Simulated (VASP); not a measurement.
Runs of VASP 6.6.1 on Hf2CO2. The cell holds a slab with vacuum, 5 atoms: a = 3.260 Å, b = 3.260 Å, c = 34.000 Å, α = 90.00°, β = 90.00°, γ = 120.00°. The cell was built by a generator and needn't be a form met in nature.

```csv
task,cell,smearing,gap on the mesh (eV),largest force (eV/Å)
single point,"P-3m1, 62.6 Å³/atom",gaussian 0.1 eV,1.03,0.17
single point,"P-3m1, 62.6 Å³/atom",gaussian 0.02 eV,1.03,0.17
single point,"strain along x +0.020, atoms relaxed",gaussian 0.02 eV,1.04,0.17
relaxation of the atoms,"atoms relaxed from: strain along x +0.020, atoms relaxed",gaussian 0.02 eV,(a),0.01
single point,"P-3m1, 64.74 Å³/atom",gaussian 0.1 eV,0.77,4.00
```

Alike in all rows: level PBE+D3(BJ); potentials or basis VASP PAW PBE potentials, release 64 (Hf_pv, C, O); no spin polarisation; k mesh 9 × 9 × 1; cutoff (eV) 520.

Question: Estimate the missing entries.

Answer: (a) 1.06.

Caveats: spin-orbit coupling is left out, which moves the levels of the heavy elements.

A k mesh can miss the band edges, and the runs leave out spin-orbit coupling on Hf.

Wall time of the runs with 5 atoms in the input: PBE+D3(BJ) single point (4 runs), 1.9 to 6 min each; PBE+D3(BJ) relaxation, 22 min. They ran on one MPI rank of Intel Xeon Platinum 8375C (Ice Lake). Launch command: `mpirun -np 1 vasp_std > vasp.out`. This isn't a like-for-like benchmark. The hosts were shared with other jobs.
